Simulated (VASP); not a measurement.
OSZICAR of a VASP run on YN (rock salt):

File OSZICAR:
```
       N       E                     dE             d eps       ncg     rms          rms(c)
DAV:   1     0.639568427893E+02    0.63957E+02   -0.98564E+03   840   0.155E+03
DAV:   2    -0.177397107634E+02   -0.81697E+02   -0.75575E+02  1068   0.288E+02
DAV:   3    -0.217685210842E+02   -0.40288E+01   -0.39938E+01  1128   0.580E+01
DAV:   4    -0.219052967686E+02   -0.13678E+00   -0.13669E+00  1068   0.101E+01
DAV:   5    -0.219075415362E+02   -0.22448E-02   -0.22446E-02  1084   0.120E+00    0.327E+01
DAV:   6    -0.183784670724E+02    0.35291E+01   -0.17799E+01  1016   0.324E+01    0.331E+01
DAV:   7    -0.182340035548E+02    0.14446E+00   -0.13633E+00  1056   0.898E+00    0.247E+01
DAV:   8    -0.182287511668E+02    0.52524E-02   -0.27048E-01  1032   0.517E+00    0.922E+00
DAV:   9    -0.182164700843E+02    0.12281E-01   -0.48726E-02  1088   0.191E+00    0.662E-01
DAV:  10    -0.182165918452E+02   -0.12176E-03   -0.70519E-04  1020   0.265E-01    0.610E-01
DAV:  11    -0.182168061003E+02   -0.21426E-03   -0.11034E-03   968   0.369E-01    0.117E-01
DAV:  12    -0.182167866661E+02    0.19434E-04   -0.95547E-05  1004   0.985E-02    0.142E-01
DAV:  13    -0.182167850749E+02    0.15912E-05   -0.78600E-06  1112   0.240E-02    0.503E-02
DAV:  14    -0.182167845684E+02    0.50656E-06   -0.50645E-07   548   0.771E-03
   1 F= -.17323476E+02 E0= -.17323474E+02  d E =-.173235E+02
```

### Question
Which electronic solver shows in the log?

### Answer
It is blocked Davidson (ALGO = Normal, or the opening steps of other solvers). The INCAR had ALGO = Normal.

### Question
Can the final energy be trusted as converged?

### Answer
Self-consistency was reached. It stopped with EDIFF = 1E-6, NELM = 100, NSW = 40 and EDIFFG = -0.02 after 1 ionic step (PBE GGA, plane waves, VASP's PBE PAW potentials (set 64)).

The compound is YN in the rock salt structure. This run relaxes it under an external pressure of 5 GPa (PSTRESS = 50), so the F on the last line is an enthalpy: it includes the PV term, which the energies of the DAV lines leave out.
